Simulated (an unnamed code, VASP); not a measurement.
**Cross-check of Al between VASP and the unnamed code**

Wanted: the spread between two codes on one cell, functional and k mesh. The cell is taken from a series of runs on this material, whose earlier steps may have relaxed, scaled, displaced or heated it; both programs get it as it stands.

Calculated with the unnamed code; plane waves, with VASP 6.6.1 beside it; LDA.

### Step 1. The structure

The cell holds 5 atoms: 5 Al. Its edges and angles: a = 2.857 Å, b = 2.857 Å, c = 22.330 Å, α = 90.0°, β = 90.0°, γ = 120.0°. Vacuum lies along c.

### Step 2. The unnamed code: single point, LDA

The unnamed code runs on its default PAW (the set named soft_2) files.

With cell and atoms fixed, the geometry can't cause a difference; cores, projectors, grids and the points listed under the comparison can.

File input.yaml:

```yaml
crystal:
  lattice:
    - [2.85671, 0.0, 0.0]
    - [-1.42836, 2.47398, 0.0]
    - [0.0, 0.0, 22.32998]
  atoms:
    - { symbol: Al, position: [0.0, 0.0, 0.291088] }
    - { symbol: Al, position: [0.333333, 0.666667, 0.395544] }
    - { symbol: Al, position: [0.666667, 0.333333, 0.5] }
    - { symbol: Al, position: [0.0, 0.0, 0.604456] }
    - { symbol: Al, position: [0.333333, 0.666667, 0.708912] }
  periodic: [true, true, false]
kpoints:
  mp_grid: { grid: [9, 9, 1] }
hamiltonian:
  xc: lda
scf:
  occupations: { method: gaussian, width: 0.1 }
output:
  forces: true
  stress: true
  eigenvalues: true
```

On the command line:

```console
$ dft run input.yaml --threads 8 --pin off --max-ram 14336MiB --backend cpu --events-out ev --progress --plain --runs-dir out
```

Numbers of over 12 decimals in the logs are rounded to 6 here.

What it wrote:

```text
Warning: crystal.periodic: the lattice vector that does not repeat stood 0.000° off the slab's normal, 22.330 Å along it as the deck builds it. The run solves the slab on a vector along the normal, 42.460 Å long, with every atom where it was (on the deck's vector they left 13.00 Å outside them, and the widest stretch free of ions among them is 2.33 Å). A fractional position that the run reports is one of the run's ce [...]
Warning: the atoms were moved onto the symmetric positions of the space group found under crystal.symmetry.tolerance 1.0e-5 (fractional; no operation is sought that the atoms, as they stand in a round, miss by more than twice it, and no atom is moved by as much as it), and the run uses the moved positions. Before a round's move an operation carried an atom to 3.96e-6 Å from where it should land, the largest such dist [...]
crystal.periodic: the lattice vector that does not repeat stood 0.000° off the slab's normal, 22.330 Å along it as the deck builds it. The run solves the slab on a vector along the normal, 42.460 Å long, with every atom where it was (on the deck's vector they left 13.00 Å outside them, and the widest stretch free of ions among them is 2.33 Å). A fractional position that the run reports is one of the run's cell, which [...]
Engine: dft, x86_64-unknown-linux-gnu
Pseudopotentials: kind: paw
Pseudopotential: Al, paw, valence charge 3, recommended cutoff 420 eV (normal), Al.paw
Functional definition: SPW92
  exchange = slater_x
  correlation = pw_c
Crystal: 5 atoms, lattice volume = 300.084 Å³
Basis set: ecut = 420 eV, 5877 PW (Γ)
Bands: 13, of which v1, the nominal top of the filled ones, is band 8 counted from 1 (7 counted from 0)
Symmetry: 12 space group operations
Space group: P-3m1 (ITA 164), of the structure as read, at distance tolerance 6.7e-5 Å
k-points: 12 of 81
Non-local potential: Al, projectors of the file, l = 0: 2, l = 1: 2, l = 2: 1
PAW form: soft (Blöchl's): semilocal exchange-correlation on the pseudo side does not see the compensation charge
PAW frozen core: Al, regenerated for the run's functional, and the local potential with it (the file was generated under x = pbe(κ = 0.804, μ = 0.219515), c = pbe(β = 0.066725))
PAW one-centre angular grid: Al, 110 points (default); XC on 64 Gauss nodes
Initial density: superposition of atomic densities (neutral atoms: chi_scale 0, normalization atom), corrected by the library's trained network
Initial wavefunctions: pseudopotential atomic-orbital guess
Functional: x = slater, c = lda
SCF iter   1: F=—  HF=-2563.412937 eV  |F-HF|=—  |Δ(HF+E_count)|=         —  Δρ=2.05e-3  dr2=5.13e-2  ethr=1.77e-3  ⟨swp⟩=12.6  Hψ=1710  notcnv=0
preconditioner: auto → LDOS  [insulator: Δε(μ)=0.212 eV  Ē_g=6.732 eV  σ=0.100 eV  W_gap=0.80  n_scr=22 (ndim 8)  ℏωp=8.3 eV  f_vac=0.654  D(μ)=1.38/eV (n_scr^D=12)  ε∞_Penn≈2.5  β→1.0]
SCF iter   2: F=—  HF=-2563.407716 eV  |F-HF|=—  |Δ(HF+E_count)|=   5.22e-3  Δρ=4.52e-4  dr2=1.07e-2  ethr=3.42e-4  ⟨swp⟩=2.0  Hψ=285  notcnv=0  defer=7
SCF iter   3: F=—  HF=-2563.407513 eV  |F-HF|=—  |Δ(HF+E_count)|=   2.03e-4  Δρ=1.41e-4  dr2=1.14e-3  ethr=7.15e-5  ⟨swp⟩=2.2  Hψ=200  notcnv=0  defer=7
SCF iter   4: F=—  HF=-2563.407523 eV  |F-HF|=—  |Δ(HF+E_count)|=   1.01e-5  Δρ=4.22e-5  dr2=6.86e-5  ethr=7.61e-6  ⟨swp⟩=1.9  Hψ=215  notcnv=0  defer=7
SCF iter   5: F=—  HF=-2563.407540 eV  |F-HF|=—  |Δ(HF+E_count)|=   1.75e-5  Δρ=1.08e-5  dr2=2.42e-6  ethr=4.57e-7  ⟨swp⟩=2.5  Hψ=262  notcnv=0  defer=7
SCF iter   6: F=-2563.407540 eV  HF=-2563.407540 eV  |F-HF|=1.42e-8  |Δ(HF+E_count)|=   1.14e-7  Δρ=3.03e-6  dr2=3.40e-8  ethr=6.67e-10  ⟨swp⟩=13.2  Hψ=1399  notcnv=0
SCF 1 converged in 6 iterations: F = -2563.407540 eV  dr2 = 3.40e-8
  greatest PAW one-centre occupation: 0.473 electrons in one spin orbital (limit 2), on the Al atom at site 4 (counted from 0), in its partial waves of l = 0
SCF converged after 6 iterations
Free energy (F): -2563.407540 eV
Harris-Foulkes:  -2563.407540 eV  (|F-HF|=1.42e-8)
Internal energy: -2563.400288 eV  (E = F + TS)
E sigma→0 (E₀):  -2563.403914 eV
Entropy (-TS):   -0.007253 eV (-1.451 meV/atom)
Fermi energy:    -4.312469 eV
--- Per-component energies (eV) ---
  E_band       = -127.809757
  E_kinetic    = 110.680379
  E_local      = -19374.945349  (includes V_loc(G=0)·N_el)
  E_nonlocal   = 55.161226
  E_hartree    = 9622.274205
  E_xc         = -194.389088
  E_vxc        = -143.512542  (∫ρ·V_xc dr)
  E_paw        = -2216.033075  (= ΣΔE_a)
  E_vpaw       = -19.743484  (= ΣTr[D̂ρ^β])
  E_aug_tail   = -0.000020  (compensation charges beyond the density's cutoff)
  E_ewald      = 9433.572850
  E_core_change = 0.278583  (= ΣΔE_core)
  E_smearing   = -0.007253  (= −TS)
  E_closure    = 0.000000  (closes the sum)
  Σ components = -2563.407540   (vs F -2563.407540, Δ=0.00e0)
--- Forces (eV/Å), atoms counted from 1 ---
  atom   1  Al    -0.00000000     0.00000000     0.04186095
  atom   2  Al    -0.00000000    -0.00000000     0.03874776
  atom   3  Al     0.00000000    -0.00000000     0.00000000
  atom   4  Al     0.00000000     0.00000000    -0.03874776
  atom   5  Al     0.00000000    -0.00000000    -0.04186095
  max |Σ_I F_I| component: 1.39e-17 eV/Å
--- 2D stress c σ (N/m, compression-positive) ---
       -7.033742       0.000000       0.000000
        0.000000      -7.033742       0.000000
        0.000000       0.000000       0.000000
  P = ½ c Tr σ = -7.0337 N/m
--- Band table (eV; the first three rows and the last of 12) ---
  k-point 0: bands = [... 4 lower, -9.9425, -7.8666, -5.4709, -3.1229, -1.2595 (-1.2597°), -0.2706 (-0.2872°), 0.2874, 0.7396, ... 1 higher]
  k-point 1: bands = [... 4 lower, -9.6504, -7.5885, -5.1935, -2.8501, -0.9823 (-0.9824°), 0.0188 (0.0034°), 0.5769, 1.0304, ... 1 higher]
  k-point 2: bands = [... 4 lower, -8.7812, -6.7575, -4.3820, -2.1551, -1.0932, -0.5974 (-0.5974°), -0.0139 (-0.0141°), 0.5124, ... 1 higher]
  k-point 11: bands = [... 4 lower, -6.7441, -6.7441, -5.8705, -5.8705, -5.3560, -4.5651, -3.6690, -3.6690, ... 1 higher]
  ° read free of the cell's end (the report's vacuum.weakly_bound_levels)
```

Wall time 0.57 s (8 threads of Intel Xeon Platinum 8488C (Sapphire Rapids), shared host); peak memory 0.64 GiB.

Reading the cycles: dr2 is the Hartree energy of the density residual (eV), the measure of convergence; HF is the Harris–Foulkes estimate of the energy, which meets the free energy F at convergence.

### Step 3. VASP: single point, LDA

The same cell, functional (in two slightly different forms), mesh and smearing now go to VASP, with its own data sets.

Lines of VASP's logs that name or quote its potential files are left out.

File INCAR:

```
SYSTEM = Al
PREC = Accurate
ENCUT = 400
EDIFF = 1E-06
NELM = 120
ISMEAR = 0
SIGMA = 0.1
LREAL = .FALSE.
ALGO = Normal
GGA = PW92
NBANDS = 13
LORBIT = 11
LWAVE = .FALSE.
LCHARG = .FALSE.
ISIF = 2
LDIPOL = .TRUE.
IDIPOL = 3
DIPOL = 0.5 0.5 0.5
LVHAR = .TRUE.
LASPH = .TRUE.
GGA_COMPAT = .FALSE.
NELMDL = -8
KPAR = 2
```

File POSCAR:

```
Al
1.0
    2.8567100000      0.0000000000      0.0000000000
   -1.4283600000      2.4739800000      0.0000000000
    0.0000000000      0.0000000000     22.3299800000
Al
5
Direct
    0.9999993333      0.9999996667      0.2910880000
    0.3333326667      0.6666663333      0.3955440000
    0.6666660000      0.3333330000      0.5000000000
    0.9999993333      0.9999996667      0.6044560000
    0.3333326667      0.6666663333      0.7089120000
```

File KPOINTS:

```
Automatic mesh
0
Gamma
9 9 1
0 0 0
```

Potentials, in the order of the species: Al (LDA family, release 64).

On the command line:

```console
$ mpirun -np 2 vasp_std
```

What it wrote:

```text
[banner, memory and clock lines left out]
running    2 mpi-ranks, on    1 nodes
 distrk:  each k-point on    1 cores,    2 groups
 distr:  one band on    1 cores,    1 groups

 POSCAR found type information on POSCAR Al
 POSCAR found :  1 types and       5 ions
|                                                                             |
|               ----> ADVICE to this user running VASP <----                  |
|                                                                             |
|     You enforced a specific xc type in the INCAR file but a different       |
|     [... a line on the potential file left out ...]
|     I HOPE YOU KNOW WHAT YOU ARE DOING!                                     |
|                                                                             |

 LDA part: xc-table for (Slater(with rela. corr.)+PW92), standard interpolation
 POSCAR, INCAR and KPOINTS ok, starting setup
 FFT: planning ... GRIDC
 FFT: planning ... GRID_SOFT
 FFT: planning ... GRID
 WAVECAR not read
 entering main loop
       N       E                     dE             d eps       ncg     rms          rms(c)
DAV:   1     0.260721586466E+02    0.26072E+02   -0.41803E+03   312   0.668E+02
DAV:   2    -0.184643585559E+02   -0.44537E+02   -0.39773E+02   432   0.114E+02
DAV:   3    -0.205977322665E+02   -0.21334E+01   -0.20304E+01   422   0.235E+01
DAV:   4    -0.206693611228E+02   -0.71629E-01   -0.71543E-01   400   0.561E+00
DAV:   5    -0.206741393062E+02   -0.47782E-02   -0.47778E-02   516   0.142E+00
DAV:   6    -0.206742253467E+02   -0.86041E-04   -0.86040E-04   414   0.161E-01
DAV:   7    -0.206742295152E+02   -0.41685E-05   -0.41684E-05   516   0.352E-02
DAV:   8    -0.206742295354E+02   -0.20256E-07   -0.20273E-07   296   0.281E-03    0.334E+00
DAV:   9    -0.202739453444E+02    0.40028E+00   -0.35981E+00   353   0.896E+00    0.219E+00
DAV:  10    -0.200107081962E+02    0.26324E+00   -0.11232E+00   388   0.633E+00    0.132E+00
DAV:  11    -0.199506886174E+02    0.60020E-01   -0.20567E-01   362   0.210E+00    0.319E-01
DAV:  12    -0.199482542619E+02    0.24344E-02   -0.10469E-02   429   0.618E-01    0.239E-01
DAV:  13    -0.199468559991E+02    0.13983E-02   -0.12414E-03   382   0.200E-01    0.134E-01
DAV:  14    -0.199455176691E+02    0.13383E-02   -0.74273E-04   372   0.120E-01    0.410E-02
DAV:  15    -0.199453253141E+02    0.19235E-03   -0.26449E-04   377   0.640E-02    0.271E-02
DAV:  16    -0.199454257961E+02   -0.10048E-03   -0.37790E-04   332   0.677E-02    0.172E-02
DAV:  17    -0.199456521427E+02   -0.22635E-03   -0.51981E-05   393   0.311E-02    0.122E-02
DAV:  18    -0.199458526059E+02   -0.20046E-03   -0.10477E-05   339   0.119E-02    0.506E-03
DAV:  19    -0.199460608521E+02   -0.20825E-03   -0.19743E-05   334   0.120E-02    0.645E-03
DAV:  20    -0.199460752659E+02   -0.14414E-04   -0.73366E-07   301   0.354E-03    0.215E-03
DAV:  21    -0.199460851911E+02   -0.99252E-05   -0.81908E-07   276   0.277E-03    0.505E-04
DAV:  22    -0.199460861084E+02   -0.91727E-06   -0.67374E-08   258   0.110E-03
   1 F= -.19946086E+02 E0= -.19942438E+02  d E =-.729712E-02
```

Hardware: 2 MPI ranks of Intel Xeon Platinum 8488C (Sapphire Rapids), shared host.

From OUTCAR (step 3):

```text
ion  position               nearest neighbor table
   1  1.000  1.000  0.291-   2 2.86   2 2.86   2 2.86
   2  0.333  0.667  0.396-   1 2.86   3 2.86   1 2.86   3 2.86   3 2.86   1 2.86
   3  0.667  0.333  0.500-   4 2.86   2 2.86   4 2.86   2 2.86   2 2.86   4 2.86
   4  1.000  1.000  0.604-   5 2.86   3 2.86   5 2.86   3 2.86   3 2.86   5 2.86
   5  0.333  0.667  0.709-   4 2.86   4 2.86   4 2.86

  LATTYP: Found a hexagonal cell.
 ALAT       =     2.8567100000
 C/A-ratio  =     7.8166772266

 Subroutine GETGRP returns: Found 12 space group operations
 (whereof  6 operations were pure point group operations)

The static configuration has the point symmetry C_3v.
 The point group associated with its full space group is D_3d.

 Found     12 irreducible k-points:

   k-points           NKPTS =     12   k-points in BZ     NKDIM =     12   number of bands    NBANDS=     13

   dimension x,y,z NGX =    20 NGY =   20 NGZ =  150
   dimension x,y,z NGXF=    40 NGYF=   40 NGZF=  300

   ENCUT  =  400.0 eV  29.40 Ry    5.42 a.u.   4.66  4.66 36.41*2*pi/ulx,y,z

   NELECT =      15.0000    total number of electrons

 k-points in reciprocal lattice and weights: Automatic mesh
   0.00000000  0.00000000  0.00000000       0.012
   0.11111111  0.00000000  0.00000000       0.074
   0.22222222 -0.00000000  0.00000000       0.074
   0.33333333 -0.00000000  0.00000000       0.074
   0.44444444 -0.00000000  0.00000000       0.074
   0.11111111  0.11111111  0.00000000       0.074
   0.22222222  0.11111111  0.00000000       0.148
   0.33333333  0.11111111  0.00000000       0.148
   0.44444444  0.11111111  0.00000000       0.074
   0.22222222  0.22222222  0.00000000       0.074
   0.33333333  0.22222222  0.00000000       0.148
   0.33333333  0.33333333  0.00000000       0.025

 dipolmoment           0.000000      0.000000     -0.000000 electrons x Angstroem

 average (electrostatic) potential at core
       1 -76.6741       2 -76.6673       3 -76.5404       4 -76.6673       5 -76.6741

 E-fermi :   2.0854

 k-point     1 :       0.0000    0.0000    0.0000
  band No.  band energies     occupation
    ...
      3      -6.9565      2.00000
      4      -5.4501      2.00000
      5      -3.5449      2.00000
      6      -1.4757      2.00000
      7       0.9253      2.00000
      8       3.2787      0.00000
      9       5.1082      0.00000
     10       6.3817      0.00000
     11       6.6343      0.00000
     12       8.8417      0.00000
    ...

 k-point     2 :       0.1111    0.0000    0.0000
  band No.  band energies     occupation
    ...
      3      -6.6624      2.00000
      4      -5.1580      2.00000
      5      -3.2530      2.00000
      6      -1.1973      2.00000
      7       1.2029      2.00000
      8       3.5516      0.00000
      9       5.3875      0.00000
     10       6.6628      0.00000
     11       6.9153      0.00000
     12       9.0158      0.00000
    ...

 k-point     3 :       0.2222   -0.0000    0.0000
  band No.  band energies     occupation
    ...
      3      -5.7839      2.00000
      4      -4.2861      2.00000
      5      -2.3843      2.00000
      6      -0.3653      2.00000
      7       2.0148      1.68197
      8       4.2467      0.00000
      9       5.3098      0.00000
     10       5.8078      0.00000
     11       6.3577      0.00000
     12       6.9179      0.00000
    ...

  Total       -3.0947649     -3.0947563     -0.5594423      0.0000063      0.0000000      0.0000000
  in kB      -31.4186538    -31.4185666     -5.6795671      0.0000635      0.0000000      0.0000000
  external PRESSURE =     -22.8389291 kB  Pullay stress =       0.0000000 kB

  energy-cutoff  :      400.00
  volume of cell :      157.82
      direct lattice vectors                 reciprocal lattice vectors
     2.856710000  0.000000000  0.000000000     0.350053033  0.202104201  0.000000000
    -1.428360000  2.473980000  0.000000000     0.000000000  0.404206986  0.000000000
     0.000000000  0.000000000 22.329980000     0.000000000  0.000000000  0.044782844

 POSITION                                       TOTAL-FORCE (eV/Angst)
 -----------------------------------------------------------------------------------
      1.42835      2.47398      6.49999        -0.000000      0.000000      0.039397
     -0.00000      1.64932      8.83249        -0.000000     -0.000000      0.039014
      1.42835      0.82466     11.16499        -0.000000      0.000000     -0.000000
      1.42835      2.47398     13.49749         0.000000      0.000000     -0.039014
     -0.00000      1.64932     15.82999         0.000000      0.000000     -0.039397
 -----------------------------------------------------------------------------------
    total drift:                               -0.000119     -0.000069      0.000064

  FREE ENERGIE OF THE ION-ELECTRON SYSTEM (eV)
  ---------------------------------------------------
  free  energy   TOTEN  =       -19.9460861084 eV

  energy  without entropy=      -19.9387889907  energy(sigma->0) =      -19.94243755

 vacuum level on the upper side and lower side of the slab         6.401         6.401

 total charge
# of ion       s       p       d       tot
------------------------------------------
    1        0.464   0.315   0.000   0.779
    2        0.441   0.346   0.000   0.788
    3        0.448   0.344   0.000   0.793
    4        0.441   0.346   0.000   0.788
    5        0.464   0.315   0.000   0.779
--------------------------------------------------
tot          2.260   1.667   0.000   3.926

[... 3 further parts left out ...]
```

The run ends at a pressure of -2.28 GPa, with forces up to 0.039 eV/Å.

### Step 4. Comparison

Known differences besides the potentials themselves: the unnamed code cuts the interaction across the vacuum, VASP repeats the sheet with a dipole correction (LDIPOL); the cutoff is 420 eV in the unnamed code and 400 eV in VASP; VASP's log shows a relativistic correction to its local exchange, the unnamed code's none. Total energies have different zeros and are not compared.

Forces (eV/Å; atoms numbered as in POSCAR):

```csv
atom,"unnamed code x, y, z","VASP x, y, z"
Al1,"0.000, 0.000, 0.042","0.000, 0.000, 0.039"
Al2,"0.000, 0.000, 0.039","0.000, 0.000, 0.039"
Al3,"0.000, 0.000, 0.000","0.000, 0.000, 0.000"
Al4,"0.000, 0.000, -0.039","0.000, 0.000, -0.039"
Al5,"0.000, 0.000, -0.042","0.000, 0.000, -0.039"
```

The forces differ by 0.9 meV/Å r.m.s., which is 4.4 % of the r.m.s. force of 0.020 eV/Å (both taken over all components). Where the cell holds vacuum, a pressure given here is an average over it and none of the material.

### Step 5. Summary of results

* r.m.s. force difference (single point, LDA): 0.9 meV/Å

What this shows: The r.m.s. force difference is 0.9 meV/Å (single point, LDA), within the 12 meV/Å picked in this series as the mark of a large difference. How closely two codes agree says nothing of how well the functional describes the real material.

[Lines on the potential files, build, host, timing and source positions are cut from VASP's logs without a mark.]

[Logs are printed without paths, hosts, clocks, repeated set-up lines and the standing remarks that a program may print on its own settings, such as how far it seeks lower states.]

[Hosts, paths, dates, database ids (printed as entryN), source tags and the programs' standing remarks are cut or masked in the printed files.]

[VASP runs that did not converge can be left out without a line of their own.]
